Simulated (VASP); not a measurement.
Input of a VASP 6.6.1 run:

File POSCAR:

```
Ti2Ga3
1.0
    6.3029300000      0.0000000000      0.0000000000
    0.0000000000      6.3029300000      0.0000000000
    0.0000000000      0.0000000000      4.0017800000
Ti Ga
4 6
Direct
    0.3034910000      0.1270160000      0.0000000000
    0.6965090000      0.8729840000      0.0000000000
    0.8729840000      0.3034910000      0.0000000000
    0.1270160000      0.6965090000      0.0000000000
    0.5000000000      0.5000000000      0.0000000000
    0.8174800000      0.6046520000      0.5000000000
    0.1825200000      0.3953480000      0.5000000000
    0.0000000000      0.0000000000      0.5000000000
    0.3953480000      0.8174800000      0.5000000000
    0.6046520000      0.1825200000      0.5000000000
```

INCAR.step1

```
ALGO = Normal
EDIFF = 1E-8
EDIFFG = -0.002
ENCUT = 520
GGA = PE
IBRION = 2
ISIF = 3
ISMEAR = 0
KPAR = 8
LASPH = True
LCHARG = False
LREAL = False
LWAVE = False
NELM = 80
NSW = 40
PREC = Accurate
SIGMA = 0.1
```

INCAR.step2

```
ALGO = Normal
EDIFF = 1E-8
ENCUT = 520
GGA = PE
IBRION = 6
ISIF = 2
ISMEAR = 0
KPAR = 8
LASPH = True
LCHARG = False
LREAL = False
LWAVE = False
NELM = 80
NFREE = 2
NSW = 1
POTIM = 0.015
PREC = Accurate
SIGMA = 0.1
```

File KPOINTS:

```
k-points
0
Gamma
  4 4 6
```

Potentials or basis: VASP PAW PBE potentials, release 64 (Ti_sv, Ga_d).

The run is started by

```bash
$ cat potpaw_PBE.64/Ti_sv/POTCAR potpaw_PBE.64/Ga_d/POTCAR > POTCAR
$ cp INCAR.step1 INCAR
$ mpirun -np 8 vasp_std > vasp.out
$ cp CONTCAR POSCAR
$ cp INCAR.step2 INCAR
$ mpirun -np 8 vasp_std > vasp.out
```

**Question.** Estimate the highest phonon frequency at Γ, LO-TO splitting left out.

**Answer.** 268 cm⁻¹.

**Question.** What does it give for the relaxed cell?

**Answer.** a = 6.297 Å, b = 6.297 Å, c = 4.007 Å, α = 90.00°, β = 90.00°, γ = 90.00°.

Phonon frequencies in cm⁻¹ (negative: imaginary):
| q point | frequencies |
| --- | --- |
| (0.000, 0.000, 0.000) | 0 0 0 108 127 127 129 148 150 150 155 155 158 159 171 171 171 178 205 215 215 246 255 259 262 262 264 266 266 268 |

Cost: the PBE phonon run behind this took 30 min on 8 MPI ranks of Intel Xeon Platinum 8559C (Emerald Rapids). The host was shared, so the time is rough.
